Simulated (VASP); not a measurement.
Here is the system:

```xyz
6
Lattice="-3.3084 3.3084 2.6542 3.3084 -3.3084 2.6542 3.3084 3.3084 -2.6542" Properties=species:S:1:pos:R:3 pbc="T T T"
Zr     4.3532     1.0448     0.0000
Zr    -1.0448     2.2636     2.6542
Zr     2.2636     1.0448     2.6542
Zr     1.0448     2.2636     0.0000
Si     0.0000     0.0000     3.9812
Si     0.0000     0.0000     1.3271
```

All values below come from r2SCAN meta-GGA, VASP's PBE PAW potentials (set 64) (plane waves; VASP). Run with 400 eV cut-off, 8×8×8 Γ-centred mesh, tetrahedra with Blöchl corrections, potentials Zr_sv Si.

For a metal the tetrahedron method with Blöchl corrections gives inexact stress and forces.

**Question.** Predict the energy per atom (σ→0), largest force, band gap (over mesh and band path) with the smallest direct gap where there is one.

**Answer.** 
```yaml
band gap (over mesh and band path): none (metal, semimetal or under 0.01 eV)
energy per atom (σ→0): -18.925 eV/atom
largest_force: 0.086 eV/Å
```

Total energies compare only between runs with the same potentials, cut-off and functional.

The structure comes from a computed database's Zr2Si entry (I4/mcm); how it stands against other phases isn't given here. It was relaxed first.
